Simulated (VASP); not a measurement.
VASP runs on Sc (hcp) share one base input (PBE GGA, plane waves, VASP's PBE PAW potentials (set 64)) and change the settings named in each case.

INCAR:
```
ALGO = Normal
EDIFF = 1E-6
ENCUT = 400
GGA = PE
ISIF = 2
ISMEAR = 1
LASPH = .TRUE.
LCHARG = .FALSE.
LMAXMIX = 4
LREAL = .FALSE.
LWAVE = .FALSE.
NELM = 100
PREC = Accurate
SIGMA = 0.1
SYSTEM = Sc
```

**POSCAR**
```
Sc
1
    1.6881000000    -2.9238750000     0.0000000000
    1.6881000000     2.9238750000     0.0000000000
    0.0000000000     0.0000000000     5.3754000000
Sc
2
Direct
  0.3333330000   0.6666670000   0.2500000000
  0.6666670000   0.3333330000   0.7500000000
```

### KPOINTS
```
Automatic mesh
0
Gamma
11 11 6
0 0 0
```

POTCAR, in this order: Sc_sv (PBE.64 set). Program: vasp_std.

```tsv
change	pressure (GPa)	−TS (eV)	electronic steps
base run	-3.60	0.0004	13
EDIFF = 1E-2	[?]	[?]	8
EDIFF = 1E-3	-3.68	0.0004	10
EDIFF = 1E-4	-3.67	0.0004	10
EDIFF = 1E-5	-3.61	0.0004	11
EDIFF = 1E-8	-3.60	0.0004	14
```

### Question
What belongs in the gaps?

### Answer

- EDIFF = 1E-2, pressure (GPa): -8.12
- EDIFF = 1E-2, −TS (eV): 0.0002

Left out are runs that ran out of time, are held back, or changed the cell or the kind of run, fixed moments of cells without a moment, rows past the twelfth, gaps on odd meshes, pressures of charged cells and columns that move by less than the noise.

The compound is Sc in the hcp structure. The cell was not relaxed at this level.
